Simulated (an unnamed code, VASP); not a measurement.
# Cross-check of W2S2N (W2NS2 MXene monolayer) between VASP and the unnamed code

One calculation is typed for both programs; each brings its own data sets. How far apart do they land? The cell is taken from a series of runs on this material, whose earlier steps may have relaxed, scaled, displaced or heated it; both programs get it as it stands.

Method: plane waves, with VASP 6.6.1 beside it; PBEsol with D3(BJ), in the unnamed code.

## 1. Starting point

The cell holds 5 atoms: 2 S, 2 W and 1 N. Its edges and angles: a = 2.951 Å, b = 2.951 Å, c = 24.141 Å, α = 90.0°, β = 90.0°, γ = 120.0°. Vacuum lies along c.

Structure file:

```
S W N
1.0
     2.95089    0.00000    0.00000
    -1.47545    2.55555    0.00000
     0.00000    0.00000   24.14120
S W N
2 2 1
Direct
  0.33333 0.66667 0.37281
  0.66667 0.33333 0.62719
  0.66667 0.33333 0.44173
  0.33333 0.66667 0.55827
  0.00000 0.00000 0.50000
```

## 2. VASP: single point, PBEsol with D3(BJ)

A single point takes one fixed geometry, so differences don't come from the geometry; what else differs is listed under the comparison.

Lines of VASP's logs that name or quote its potential files are left out.

The input, INCAR:

```
SYSTEM = W2S2N
PREC = Accurate
ENCUT = 520
EDIFF = 1E-06
NELM = 120
ISMEAR = -1
SIGMA = 0.05
LREAL = .FALSE.
ALGO = Normal
GGA = PS
IVDW = 12
NBANDS = 20
LASPH = .TRUE.
LORBIT = 11
LWAVE = .FALSE.
LCHARG = .FALSE.
ISIF = 2
LDIPOL = .TRUE.
IDIPOL = 3
DIPOL = 0.5 0.5 0.5
LVHAR = .TRUE.
GGA_COMPAT = .FALSE.
NELMDL = -8
KPAR = 2
```

The input, POSCAR:

```
W2S2N
1.0
    2.9508910929      0.0000000000      0.0000000000
   -1.4754455465      2.5555466503      0.0000000000
    0.0000000000      0.0000000000     24.1411977526
S W N
2 2 1
Direct
    0.3333333333      0.6666666667      0.3728066889
    0.6666666667      0.3333333333      0.6271933111
    0.6666666667      0.3333333333      0.4417295694
    0.3333333333      0.6666666667      0.5582704306
    0.0000000000      0.0000000000      0.5000000000
```

The input, KPOINTS:

```
Automatic mesh
0
Gamma
18 18 1
0 0 0
```

The projector-augmented-wave data sets are S, W and N (PBE family, release 64).

Launch:

```sh
$ mpirun -np 2 vasp_std
```

Numbers of over 12 decimals in the logs are rounded to 6 here.

Log:

```text
[banner, memory and clock lines left out]
running    2 mpi-ranks, on    1 nodes
 distrk:  each k-point on    1 cores,    2 groups
 distr:  one band on    1 cores,    1 groups

 POSCAR found type information on POSCAR S W N
 POSCAR found :  3 types and       5 ions
|                                                                             |
|               ----> ADVICE to this user running VASP <----                  |
|                                                                             |
|     You enforced a specific xc type in the INCAR file but a different       |
|     [... a line on the potential file left out ...]
|     I HOPE YOU KNOW WHAT YOU ARE DOING!                                     |
|                                                                             |

 LDA part: xc-table for (Slater+PW92), standard interpolation
 POSCAR, INCAR and KPOINTS ok, starting setup
 FFT: planning ... GRIDC
 FFT: planning ... GRID_SOFT
 FFT: planning ... GRID
 WAVECAR not read
 entering main loop
       N       E                     dE             d eps       ncg     rms          rms(c)
DAV:   1     0.218739745517E+03    0.21874E+03   -0.11296E+04  1480   0.113E+03
DAV:   2    -0.244736416900E+02   -0.24321E+03   -0.23500E+03  2200   0.265E+02
DAV:   3    -0.497457249786E+02   -0.25272E+02   -0.24490E+02  1824   0.933E+01
DAV:   4    -0.507787819242E+02   -0.10331E+01   -0.10189E+01  2256   0.202E+01
DAV:   5    -0.508027335260E+02   -0.23952E-01   -0.23922E-01  2072   0.284E+00
DAV:   6    -0.508038286468E+02   -0.10951E-02   -0.10948E-02  2316   0.573E-01
DAV:   7    -0.508038696709E+02   -0.41024E-04   -0.41021E-04  2064   0.993E-02
DAV:   8    -0.508038718170E+02   -0.21461E-05   -0.21460E-05  2148   0.207E-02    0.436E+01
DAV:   9    -0.472777924740E+02    0.35261E+01   -0.20843E+01  2116   0.270E+01    0.188E+01
DAV:  10    -0.470599412148E+02    0.21785E+00   -0.54580E+00  2048   0.154E+01    0.109E+01
DAV:  11    -0.467689240082E+02    0.29102E+00   -0.12291E+00  2160   0.754E+00    0.108E+00
DAV:  12    -0.467543592161E+02    0.14565E-01   -0.15182E-01  2260   0.264E+00    0.319E-01
DAV:  13    -0.467536114966E+02    0.74772E-03   -0.15310E-02  1764   0.900E-01    0.277E-01
DAV:  14    -0.467531729838E+02    0.43851E-03   -0.31882E-03  2236   0.323E-01    0.114E-01
[...]
DAV:  19    -0.467532223143E+02   -0.92115E-04   -0.15377E-05  1892   0.236E-02    0.105E-02
DAV:  20    -0.467532595358E+02   -0.37221E-04   -0.65973E-06  1868   0.134E-02    0.103E-02
DAV:  21    -0.467532777752E+02   -0.18239E-04   -0.91381E-07  1108   0.650E-03    0.532E-03
DAV:  22    -0.467532946705E+02   -0.16895E-04   -0.92115E-07  1204   0.489E-03    0.161E-03
DAV:  23    -0.467533026108E+02   -0.79403E-05   -0.50762E-07  1104   0.400E-03    0.286E-03
DAV:  24    -0.467533037754E+02   -0.11646E-05   -0.85547E-08   984   0.182E-03    0.163E-03
DAV:  25    -0.467533052359E+02   -0.14605E-05   -0.11168E-07  1008   0.124E-03    0.604E-04
DAV:  26    -0.467533061135E+02   -0.87758E-06   -0.38725E-08   920   0.872E-04
   1 F= -.48400576E+02 E0= -.48390590E+02  d E =-.199733E-01
```

Parts of OUTCAR (step 2):

```text
ion  position               nearest neighbor table
   1  0.333  0.667  0.373-   3 2.38   3 2.38   3 2.38
   2  0.667  0.333  0.627-   4 2.38   4 2.38   4 2.38
   3  0.667  0.333  0.442-   5 2.21   5 2.21   5 2.21   1 2.38   1 2.38   1 2.38   4 3.29   4 3.29
                             4 3.29
   4  0.333  0.667  0.558-   5 2.21   5 2.21   5 2.21   2 2.38   2 2.38   2 2.38   3 3.29   3 3.29
                             3 3.29
   5  0.000  0.000  0.500-   3 2.21   4 2.21   3 2.21   4 2.21   3 2.21   4 2.21

  LATTYP: Found a hexagonal cell.
 ALAT       =     2.9508910929
 C/A-ratio  =     8.1809856727

 Subroutine GETGRP returns: Found 12 space group operations
 (whereof 12 operations were pure point group operations)

The static configuration has the point symmetry D_3d.

 Found     37 irreducible k-points:

   k-points           NKPTS =     37   k-points in BZ     NKDIM =     37   number of bands    NBANDS=     20

   dimension x,y,z NGX =    24 NGY =   24 NGZ =  180
   dimension x,y,z NGXF=    48 NGYF=   48 NGZF=  360

   ENCUT  =  520.0 eV  38.22 Ry    6.18 a.u.   5.49  5.49 44.89*2*pi/ulx,y,z

   NELECT =      29.0000    total number of electrons

 k-points in reciprocal lattice and weights: Automatic mesh
   0.00000000  0.00000000  0.00000000       0.003
   0.05555556  0.00000000  0.00000000       0.019
   0.11111111  0.00000000  0.00000000       0.019
   0.16666667  0.00000000  0.00000000       0.019
   0.22222222  0.00000000  0.00000000       0.019
   0.27777778  0.00000000  0.00000000       0.019
   0.33333333  0.00000000  0.00000000       0.019
   0.38888889  0.00000000  0.00000000       0.019
   0.44444444  0.00000000  0.00000000       0.019
[...]
0.33333333  0.27777778  0.00000000       0.037
   0.33333333  0.33333333  0.00000000       0.006

 dipolmoment           0.000000      0.000000      0.000000 electrons x Angstroem

 average (electrostatic) potential at core
       1 -92.2485       2 -92.2485       3 -46.1517       4 -46.1517       5 -70.1312

 E-fermi :  -0.0151

 k-point     1 :       0.0000    0.0000    0.0000
  band No.  band energies     occupation
    ...
     12      -0.6421      1.99999
     13      -0.6421      1.99999
     14      -0.6416      1.99999
     15      -0.5506      1.99996
     16      -0.5506      1.99996
     17       0.2382      0.01255
     18       0.2382      0.01255
     19       2.8455      0.00000
     20       2.8456      0.00000

 k-point     2 :       0.0556    0.0000    0.0000
  band No.  band energies     occupation
    ...
     12      -1.2945      2.00000
     13      -1.1623      2.00000
     14      -0.5361      1.99994
     15      -0.1064      1.72256
     16       0.0173      0.68771
     17       0.0655      0.33307
     18       0.1712      0.04709
     19       2.6879      0.00000
     20       2.8647      0.00000

 k-point     3 :       0.1111    0.0000    0.0000
  band No.  band energies     occupation
    ...
     12      -2.0262      2.00000
     13      -1.6124      2.00000
     14      -0.6294      1.99999
     15      -0.2656      1.98675
     16       0.0300      0.57771
     17       0.4317      0.00026
     18       0.6180      0.00001
     19       2.4204      0.00000
     20       2.8990      0.00000

 Edisp (eV)   -1.64727

  Total      -0.12645    -0.12645    -0.20668     0.00000     0.00000     0.00000
  in kB      -1.11280    -1.11280    -1.81894     0.00000     0.00000     0.00000
  external pressure =       -1.35 kB  Pullay stress =        0.00 kB

  energy-cutoff  :      520.00
  volume of cell :      182.05
      direct lattice vectors                 reciprocal lattice vectors
     2.950891093  0.000000000  0.000000000     0.338880687  0.195652856  0.000000000
    -1.475445547  2.555546650  0.000000000     0.000000000  0.391305711  0.000000000
     0.000000000  0.000000000 24.141197753     0.000000000  0.000000000  0.041422965

 POSITION                                       TOTAL-FORCE (eV/Angst)
 -----------------------------------------------------------------------------------
     -0.00000      1.70370      9.00000        -0.000000      0.000000      0.036091
      1.47545      0.85185     15.14120         0.000000     -0.000000     -0.036091
      1.47545      0.85185     10.66388        -0.000000      0.000000     -0.024091
     -0.00000      1.70370     13.47732         0.000000      0.000000      0.024091
      0.00000      0.00000     12.07060         0.000000      0.000000      0.000000
 -----------------------------------------------------------------------------------
    total drift:                                0.000000      0.000000      0.000000

  FREE ENERGIE OF THE ION-ELECTRON SYSTEM (eV)
  ---------------------------------------------------
  free  energy   TOTEN  =       -48.4005764554 eV

  energy  without entropy=      -48.3806031730  energy(sigma->0) =      -48.39058981

 vacuum level on the upper side and lower side of the slab         4.949         4.949

 total charge
# of ion       s       p       d       tot
------------------------------------------
    1        1.363   2.337   0.000   3.700
    2        1.363   2.337   0.000   3.700
    3        0.561   0.709   4.370   5.640
    4        0.561   0.709   4.370   5.640
    5        1.224   2.480   0.000   3.704
--------------------------------------------------
tot          5.072   8.573   8.739  22.383

[... 3 further parts left out ...]
```

This run has no spin polarisation, so a moment on W, if there is one, isn't seen. Its electron count is odd, so without a moment it is a metal by construction. The data set W keeps the semicore shell frozen, which is cheaper and a little less accurate.

## 3. The unnamed code: single point, PBEsol with D3(BJ)

The unnamed code runs on its default PAW (the set named soft_2) files.

The same cell, functional, mesh and smearing now go to the unnamed code, which takes its cutoff from its data sets.

The input, input.yaml:

```yaml
crystal:
  lattice:
    - [2.9508910929, 0.0, 0.0]
    - [-1.4754455465, 2.5555466503, 0.0]
    - [0.0, 0.0, 24.1411977526]
  atoms:
    - { symbol: S, position: [0.3333333333, 0.6666666667, 0.3728066889] }
    - { symbol: W, position: [0.6666666667, 0.3333333333, 0.4417295694] }
    - { symbol: "N", position: [0.0, 0.0, 0.5] }
    - { symbol: W, position: [0.3333333333, 0.6666666667, 0.5582704306] }
    - { symbol: S, position: [0.6666666667, 0.3333333333, 0.6271933111] }
kpoints:
  mp_grid: { grid: [18, 18, 1] }
  band_path:
    path: [[0, 0, 0], [0.5, 0, 0], [0.33333333, 0.33333333, 0], [0, 0, 0]]
    npoints: 16
hamiltonian:
  xc: pbesol
  dispersion: d3bj
scf:
  occupations: { method: fermi_dirac, width: 0.05 }
  convergence: { dr2_threshold: 1.0e-10 }
efield:
  axis: 3
  dipole_correction: true
  ramp_position: 0.97
  ramp_width: 0.06
  amplitude: 0
output:
  dos: { projected: true, e_range: [-6, 5] }
  bader: true
  write_potential: true
  write_density: true
  volumetric_format: npy
  elf: true
```

Launch:

```sh
$ dft run input.yaml --threads 4 --pin off --max-ram 6144MiB --backend cpu --events-out ev --progress --plain --runs-dir out
```

Log:

```text
Engine: dft, x86_64-unknown-linux-gnu
Pseudopotentials: kind: paw
Pseudopotential: S, paw, valence charge 6, recommended cutoff 420 eV (normal), S.paw
Pseudopotential: W, paw, valence charge 14, recommended cutoff 420 eV (normal), W.paw
Pseudopotential: N, paw, valence charge 5, recommended cutoff 420 eV (normal), N.paw
Functional definition: PBEsol
  exchange = pbesol_x
  correlation = pbesol_c
Crystal: 5 atoms, lattice volume = 182.052 Å³
Basis set: ecut = 420 eV, 3489 PW (Γ)
Bands: 28, of which v1, the nominal top of the filled ones, is band 23 counted from 1 (22 counted from 0)
Symmetry: 6 space group operations
k-points: 37 of 324 (time reversal used)
Non-local potential: S, projectors of the file, l = 0: 2, l = 1: 2, l = 2: 2
Non-local potential: W, projectors of the file, l = 0: 3, l = 1: 2, l = 2: 2, l = 3: 1
Non-local potential: N, projectors of the file, l = 0: 2, l = 1: 2, l = 2: 1
PAW form: soft (Blöchl's): semilocal exchange-correlation on the pseudo side does not see the compensation charge
PAW frozen core: S, regenerated for the run's functional, and the local potential with it (the file was generated under x = pbe(κ = 0.804, μ = 0.219515), c = pbe(β = 0.066725))
PAW frozen core: W, regenerated for the run's functional, and the local potential with it (the file was generated under x = pbe(κ = 0.804, μ = 0.219515), c = pbe(β = 0.066725))
PAW frozen core: N, regenerated for the run's functional, and the local potential with it (the file was generated under x = pbe(κ = 0.804, μ = 0.219515), c = pbe(β = 0.066725))
PAW one-centre angular grid: S, 110 points (default); XC on 64 Gauss nodes
PAW one-centre angular grid: W, 590 points (default); XC on 64 Gauss nodes
PAW one-centre angular grid: N, 110 points (default); XC on 64 Gauss nodes
Initial density: superposition of atomic densities (neutral atoms: chi_scale 0, normalization atom), corrected by the library's trained network
Initial wavefunctions: pseudopotential atomic-orbital guess
Functional: x = pbesol(κ = 0.804, μ = 0.123457), c = pbesol(β = 0.046)
SCF iter   1: F=—  HF=-22664.731439 eV  |F-HF|=—  |Δ(HF+E_count)|=         —  Δρ=7.01e-3  dr2=1.31e-1  ethr=1.77e-3  p=0.000 e·Å  D=3.13e-13 V/Å  ΔV_dip=-0.00 eV  dr2_dipole=2.71e-8  V_vac-E_F(+/−)=5.05/5.05 eV  ⟨swp⟩=9.7  Hψ=6387  notcnv=0
efield: sawtooth ramp at fractional position 0.9700 (set: `efield.ramp_position`, or a place that a band, a saddle search or an elastic batch's reference lends), width 0.0600; the density the first Hamiltonian is built on has a dipole p = 0.000 e·Å; the dipole correction subtracts the counter field D = 3.13e-13 V/Å, which shifts the + side's vacuum level by -0.00 eV against the − side's; the planar-averaged density in the ramp window peaks in size at 1.9e-5 e/Å³
preconditioner: auto → LDOS  [metal: Δε(μ)=0.027 eV  Ē_g=8.698 eV  σ=0.050 eV  W_gap=0.13  n_scr=16 (ndim 8)  ℏωp=14.8 eV  f_vac=0.602  D(μ)=2.45/eV (n_scr^D=10)  β→1.0]
SCF iter   2: F=—  HF=-22664.713944 eV  |F-HF|=—  |Δ(HF+E_count)|=   1.75e-2  Δρ=2.35e-3  dr2=9.24e-3  ethr=2.91e-4  p=-0.000 e·Å  D=-1.52e-5 V/Å  ΔV_dip=0.00 eV  dr2_dipole=2.10e-8  V_vac-E_F(+/−)=5.05/5.05 eV  ⟨swp⟩=2.9  Hψ=2178  notcnv=0  defer=11
SCF iter   3: F=—  HF=-22664.711249 eV  |F-HF|=—  |Δ(HF+E_count)|=   2.70e-3  Δρ=4.62e-4  dr2=1.29e-3  ethr=2.05e-5  p=0.000 e·Å  D=8.57e-8 V/Å  ΔV_dip=-0.00 eV  dr2_dipole=3.67e-10  V_vac-E_F(+/−)=4.97/4.97 eV  ⟨swp⟩=3.1  Hψ=2394  notcnv=0  defer=11
SCF iter   4: F=—  HF=-22664.711101 eV  |F-HF|=—  |Δ(HF+E_count)|=   1.48e-4  Δρ=1.81e-4  dr2=1.26e-4  ethr=2.86e-6  p=-0.000 e·Å  D=-1.33e-6 V/Å  ΔV_dip=0.00 eV  dr2_dipole=1.69e-10  V_vac-E_F(+/−)=5.01/5.01 eV  ⟨swp⟩=2.3  Hψ=1627  notcnv=0  defer=11
SCF iter   5: F=—  HF=-22664.711080 eV  |F-HF|=—  |Δ(HF+E_count)|=   2.16e-5  Δρ=4.27e-5  dr2=2.42e-6  ethr=2.80e-7  p=0.000 e·Å  D=4.85e-7 V/Å  ΔV_dip=-0.00 eV  dr2_dipole=4.52e-12  V_vac-E_F(+/−)=5.00/5.00 eV  ⟨swp⟩=2.9  Hψ=2040  notcnv=0  defer=11
SCF iter   6: F=—  HF=-22664.711083 eV  |F-HF|=—  |Δ(HF+E_count)|=   3.33e-6  Δρ=1.02e-5  dr2=1.48e-7  ethr=5.37e-9  p=-0.000 e·Å  D=-1.99e-7 V/Å  ΔV_dip=0.00 eV  dr2_dipole=1.34e-12  V_vac-E_F(+/−)=5.00/5.00 eV  ⟨swp⟩=2.4  Hψ=1872  notcnv=0  defer=11
SCF iter   7: F=—  HF=-22664.711083 eV  |F-HF|=—  |Δ(HF+E_count)|=   3.23e-7  Δρ=1.88e-6  dr2=6.73e-9  ethr=3.28e-10  p=0.000 e·Å  D=2.05e-7 V/Å  ΔV_dip=-0.00 eV  dr2_dipole=2.46e-12  V_vac-E_F(+/−)=5.00/5.00 eV  ⟨swp⟩=3.0  Hψ=2257  notcnv=0  defer=11
SCF iter   8: F=—  HF=-22664.711083 eV  |F-HF|=—  |Δ(HF+E_count)|=   4.57e-9  Δρ=4.89e-7  dr2=4.10e-10  ethr=1.50e-11  p=-0.000 e·Å  D=-1.20e-7 V/Å  ΔV_dip=0.00 eV  dr2_dipole=4.53e-13  V_vac-E_F(+/−)=5.00/5.00 eV  ⟨swp⟩=2.9  Hψ=2158  notcnv=0  defer=11
SCF iter   9: F=-22664.711083 eV  HF=-22664.711083 eV  |F-HF|=5.46e-11  |Δ(HF+E_count)|=  2.04e-10  Δρ=1.18e-7  dr2=1.02e-11  ethr=1.00e-12  p=0.000 e·Å  D=3.67e-8 V/Å  ΔV_dip=-0.00 eV  dr2_dipole=7.06e-14  V_vac-E_F(+/−)=5.00/5.00 eV  ⟨swp⟩=6.3  Hψ=3284  notcnv=0
SCF 1 converged in 9 iterations: F = -22664.711083 eV  dr2 = 1.02e-11
  greatest PAW one-centre occupation: 1.000 electrons in one spin orbital (limit 2), on the W atom at site 1 (counted from 0), in its partial waves of l = 0
NSCF: frozen V_eff on 49 k-points
efield: sawtooth ramp at fractional position 0.9700 (kept from the solve that this one continues, or follows in the run), width 0.0600; the density the first Hamiltonian is built on has a dipole p = 0.000 e·Å; the dipole correction subtracts the counter field D = 3.67e-8 V/Å, which shifts the + side's vacuum level by -0.00 eV against the − side's; the planar-averaged density in the ramp window peaks in size at 1.4e-6 e/Å³
WARN: The output density's exchange-correlation potential varies sharply where the density is thin. Do not read a vacuum level from v_tot or v_xc, or from such a field of the output density. On a cell that repeats whose density bears no net charge and no dipole along the vacuum's axis use v_es (v_loc + v_h of the components); under efield.dipole_correction with no amplitude use v_es + v_field, which holds any externa [...]
SCF converged after 9 iterations
Free energy (F): -22664.711083 eV
Harris-Foulkes:  -22664.711083 eV  (|F-HF|=5.46e-11)
Internal energy: -22664.691246 eV  (E = F + TS)
E sigma→0 (E₀):  -22664.701165 eV
Entropy (-TS):   -0.019837 eV (-3.967 meV/atom)
Fermi energy:    2.924728 eV
Dipole field:    D = -0.000000 V/Å  (p = -0.000000 e·Å, saw-weighted, corrected)
Work function:   Φ+ = 5.0014 eV   Φ− = 5.0014 eV
Levels:          The Fermi level and band energies are counted from a zero that moves with the ramp; work functions are not
--- Per-component energies (eV) ---
  E_band       = -825.382533
  E_kinetic    = 1254.891052
  E_local      = -51579.257879  (includes V_loc(G=0)·N_el)
  E_nonlocal   = 109.989168
  E_hartree    = 25202.675916
  E_xc         = -785.341878
  E_vxc        = -732.155641  (∫ρ·V_xc dr)
  E_paw        = -18163.407947  (= ΣΔE_a)
  E_vpaw       = -284.200993  (= ΣTr[D̂ρ^β])
  E_aug_tail   = -0.000039  (compensation charges beyond the density's cutoff)
  E_efield     = 0.000000  (sawtooth field / dipole correction)
  E_vefield    = 0.000000  (∫n·V_field dr)
  E_ewald      = 21296.812282
  E_disp       = -1.647503  (pairwise vdW)
  E_core_change = 0.595582  (= ΣΔE_core)
  E_smearing   = -0.019837  (= −TS)
  E_closure    = 0.000000  (closes the sum)
  Σ components = -22664.711083   (vs F -22664.711083, Δ=0.00e0)
--- Band table (eV; the first three rows and the last of 37) ---
  k-point 0: bands = [... 19 lower, 2.2931, 2.3133, 2.3133, 2.3660, 2.3660, 3.1890, 3.1890, 5.7932, ... 1 higher]
  k-point 1: bands = [... 19 lower, 1.6397, 1.7763, 2.4000, 2.8212, 2.9513, 3.0205, 3.1229, 5.6359, ... 1 higher]
  k-point 2: bands = [... 19 lower, 0.9100, 1.3276, 2.3113, 2.6713, 2.9810, 3.3688, 3.5560, 5.3690, ... 1 higher]
  k-point 36: bands = [... 19 lower, -1.3250, 2.6759, 3.2342, 3.2342, 3.7406, 4.7794, 4.7794, 5.7137, ... 1 higher]
--- Bader charges: 5 sites ---
  site symbol  charge [e]  shift [e]
     0      S     -0.6310     0.0029
     1      W      1.4100     0.0044
     2      N     -1.5579     0.0030
     3      W      1.4100     0.0044
     4      S     -0.6310     0.0029
  estimated error of the sums over rays = 6.3e-4 e
```

Elapsed: 14 s, on 4 threads of Intel Xeon Platinum 8488C (Sapphire Rapids), shared host; peak memory 0.62 GiB.

## 4. Side by side

Known differences besides the potentials themselves: the data sets hold 45 valence electrons in the unnamed code (on its default PAW (the set named soft_2) files) and 29 in VASP; the cutoff is 420 eV in the unnamed code and 520 eV in VASP; the unnamed code makes its cores anew for this functional, VASP keeps those of its PBE data sets. Total energies have different zeros and are not compared.

Both answers:

| quantity | unnamed code | VASP | difference |
| --- | --- | --- | --- |
| work function, lower of the two faces (eV) | 5.00 | 4.96 | +0.04 |
| work function, higher of the two faces (eV) | 5.00 | 4.96 | +0.04 |

Where the cell holds vacuum, a pressure given here is an average over it and none of the material.

## 5. Outcome

* difference in work function, higher of the two faces (single point, PBEsol with D3(BJ)): 0.037 eV

**Reading.** The difference in work function, higher of the two faces is 0.037 eV (single point, PBEsol with D3(BJ)). The data sets hold unlike numbers of valence electrons (45 in the unnamed code and 29 in VASP), so part of the differences may come from the potentials. Such differences can come from data sets, numerical settings and the points named under the comparisons, not from the functional's error against experiment.

[Lines on the potential files, build, host, timing and source positions are cut from VASP's logs without a mark.]

[Logs are printed without paths, hosts, clocks, repeated set-up lines and the standing remarks that a program may print on its own settings, such as how far it seeks lower states.]

[Hosts, paths, dates, database ids (printed as entryN), source tags and the programs' standing remarks are cut or masked in the printed files.]

[VASP runs that did not converge can be left out without a line of their own.]
